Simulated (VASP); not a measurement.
Here is the system:

```yaml
crystal:
  lattice:
    - [0.00000, 2.71782, 2.71782]
    - [2.71782, 0.00000, 2.71782]
    - [2.71782, 2.71782, 0.00000]
  atoms:
    - { symbol: Si, position: [0.00000, 0.00000, 0.00000] }
    - { symbol: Si, position: [0.25000, 0.25000, 0.25000] }
```

Level of theory: PBEsol GGA, VASP's PBE PAW potentials (set 64) (plane waves; VASP 6.6.1). Numerical set-up: 480 eV cut-off, 8×8×8 Γ-centred mesh, Gaussian smearing of 0.050 eV, potentials Si.

Stress in GPa, positive for a compressed cell; the cube axes lie along x, y and z, and the ions stay on their sites.

```tsv
strain	σxx	σyy	σzz
none	0.01	0.01	0.01
εxx = -0.5 %, εyy = -0.5 %, εzz = -0.5 %	1.47	1.47	1.47
εxx = +2.0 %, εyy = +2.0 %, εzz = +2.0 %	-4.90	-4.90	-4.90
εxx = +1.0 %	-1.54	-0.59	-0.59
εzz = -0.5 %	0.33	0.33	0.80
```

Fit C11 and C12 to these rows, and predict the stress for εxx = -3.0 %, εyy = -3.0 %, εzz = -3.0 %.

Least squares on Δσ_i = −C11 ε_i − C12 (ε_j + ε_k) over all components shown gives C11 = 146 GPa and C12 = 51 GPa, and so σxx, σyy, σzz = 7.48, 7.48, 7.48 GPa. The run gave 10.40, 10.40, 10.40 GPa; the difference holds the non-linear terms and numerical noise. The +2.0 % expansion, where the crystal is softer, dominates the fit and pulls both constants below what the small uniaxial strains give, so they are effective values for these rows, not the elastic constants at zero strain.

Left out are shears, moved atoms, failed runs and, from the fit, strains over 2.5 %.

The compound is Si in the diamond structure.
